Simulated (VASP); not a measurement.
```yaml
crystal:
  lattice:
    - [0.00000, 2.58295, 2.60946]
    - [2.62345, 0.00000, 2.60946]
    - [2.62345, 2.58295, 0.00000]
  atoms:
    - { symbol: Li, position: [0.00000, 0.00000, 0.00000] }
    - { symbol: Cl, position: [0.48971, 0.51029, 0.51029] }
```

The base run (VASP): PBE GGA, plane waves, VASP's PBE PAW potentials (set 64). Settings: 520 eV cut-off, 8×8×8 Γ-centred mesh, Gaussian smearing of 0.050 eV, potentials Li_sv Cl.

One setting is varied; ΔE counts from the most expensive setting. The base run took about 40 core-seconds. The timings are rough (shared machines, no repeats); factors under 2 mean little.

The pressure holds a Pulay error that falls with the cut-off, as the column shows.

| setting | cost over the base run | electronic steps | ΔE (meV/atom) | pressure (GPa) |
|---|---|---|---|---|
| ENCUT = 350 | within a factor of 2 | 12 | -91.2 | -2.89 |
| ENCUT = 300 | within a factor of 2 | 12 | -317.3 | -3.89 |
| ENCUT = 375 | within a factor of 2 | 12 | -47.7 | -2.39 |
| base run | reference | 12 | -1.4 | -1.08 |
| ENCUT = 550 | within a factor of 2 | 12 | -1.2 | -1.06 |
| ENCUT = 700 | within a factor of 2 | 12 | -0.5 | -1.08 |
| ENCUT = 575 | within a factor of 2 | 12 | -1.3 | -1.06 |
| ENCUT = 775 | about 2 times | 11 | 0.0 | -1.06 |

Left out are runs that failed, have no time on record or changed the cell.

The compound is LiCl in the rock salt structure. The cell was not relaxed at this level, it is distorted from the ideal structure.
